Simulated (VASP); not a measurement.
Computed with PBE GGA + U (Dudarev), VASP's PBE PAW potentials (set 64) (plane waves; VASP).

A VASP calculation is set up with these files.

File KPOINTS:
```
kpoints
0
Gamma
10 10 10
```

File POSCAR:
```
ZrCu
3.252660
  1.0000000000   0.0000000000   0.0000000000
  0.0000000000   1.0000000000   0.0000000000
  0.0000000000   0.0000000000   1.0000000000
Zr Cu
1 1
Cart
  0.5000000000   0.5000000000   0.5000000000
  0.0000000000   0.0000000000   0.0000000000
```

### INCAR
```
SYSTEM = ZrCu
PREC = Accurate
ENCUT = 400
EDIFF = 1E-6
NELM = 100
ALGO = Normal
LREAL = .FALSE.
LASPH = .TRUE.
ISMEAR = 1
SIGMA = 0.1
GGA = PE
LMAXMIX = 4
LWAVE = .FALSE.
LCHARG = .FALSE.
ISIF = 2
LDAU = .TRUE.
LDAUTYPE = 2
LDAUL = -1 2
LDAUU = 0 5.0
LDAUJ = 0 0
LDAUPRINT = 1
LORBIT = 10
```

POTCAR, in this order: Zr_sv Cu (PBE.64 set). Program: vasp_std.

Output

OSZICAR:
```
       N       E                     dE             d eps       ncg     rms          rms(c)
DAV:   1     0.165722747365E+03    0.16572E+03   -0.10499E+04  1735   0.167E+03
DAV:   2    -0.984153388923E+00   -0.16671E+03   -0.16393E+03  1927   0.371E+02
DAV:   3    -0.112448915204E+02   -0.10261E+02   -0.10122E+02  2963   0.908E+01
DAV:   4    -0.115963387229E+02   -0.35145E+00   -0.35126E+00  2013   0.131E+01
DAV:   5    -0.116160497067E+02   -0.19711E-01   -0.19709E-01  2774   0.285E+00    0.125E+01
DAV:   6    -0.109676927251E+02    0.64836E+00   -0.61706E+00  1736   0.605E+01    0.482E+00
DAV:   7    -0.107513905278E+02    0.21630E+00   -0.25671E+00  2305   0.364E+01    0.309E+00
DAV:   8    -0.106840822356E+02    0.67308E-01   -0.36670E-01  2115   0.143E+01    0.732E-01
DAV:   9    -0.106852207912E+02   -0.11386E-02   -0.21324E-02  2590   0.204E+00    0.285E-02
DAV:  10    -0.106852782414E+02   -0.57450E-04   -0.48729E-04  2016   0.204E-01    0.183E-02
DAV:  11    -0.106852912636E+02   -0.13022E-04   -0.78313E-05  2379   0.101E-01    0.256E-02
DAV:  12    -0.106852873245E+02    0.39391E-05   -0.13862E-05  2287   0.481E-02    0.199E-03
DAV:  13    -0.106852877359E+02   -0.41139E-06   -0.26991E-07   932   0.977E-03
   1 F= -.10685288E+02 E0= -.10684954E+02  d E =-.100207E-02
```

File OUTCAR:
```
------------------------ aborting loop because EDIFF is reached ----------------------------------------
  FORCE on cell =-STRESS in cart. coord.  units (eV):
  Direction    XX          YY          ZZ          XY          YZ          ZX
  --------------------------------------------------------------------------------------
  Total        0.2754317      0.2754317      0.2754317     -0.0000000     -0.0000000      0.0000000
  in kB       12.8235549     12.8235549     12.8235549     -0.0000000     -0.0000000      0.0000000
  external PRESSURE =      12.8235549 kB  Pullay stress =       0.0000000 kB
  volume of cell :       34.41
      direct lattice vectors                 reciprocal lattice vectors
     3.252660000  0.000000000  0.000000000     0.307440679  0.000000000  0.000000000
     0.000000000  3.252660000  0.000000000     0.000000000  0.307440679  0.000000000
     0.000000000  0.000000000  3.252660000     0.000000000  0.000000000  0.307440679
 POSITION                                       TOTAL-FORCE (eV/Angst)
 -----------------------------------------------------------------------------------
      1.62633      1.62633      1.62633         0.000000      0.000000      0.000000
      0.00000      0.00000      0.00000         0.000000      0.000000      0.000000
 -----------------------------------------------------------------------------------
    total drift:                                0.000000      0.000000     -0.000000
  FREE ENERGIE OF THE ION-ELECTRON SYSTEM (eV)
  ---------------------------------------------------
  free  energy   TOTEN  =       -10.6852877359 eV

  energy  without entropy=      -10.6842856652  energy(sigma->0) =      -10.68495371

 total charge

# of ion       s       p       d       tot
------------------------------------------
    1        2.212   5.966   1.606   9.783
    2        0.529   0.347   9.287  10.164
--------------------------------------------------
tot          2.741   6.313  10.893  19.947
```
(Selected blocks of OUTCAR.)

The structure comes from a computed database's ZrCu entry (Pm-3m); how it stands against other phases isn't given here. The cell was not relaxed at this level. The run is one of a series of settings (LDAU = .TRUE., LDAUJ = 0 0, LDAUL = -1 2, LDAUTYPE = 2, LDAUU = 0 5.0 against the base run), some of them coarse on purpose. The electron count is odd and the run is not spin-polarised, which forces a metal.
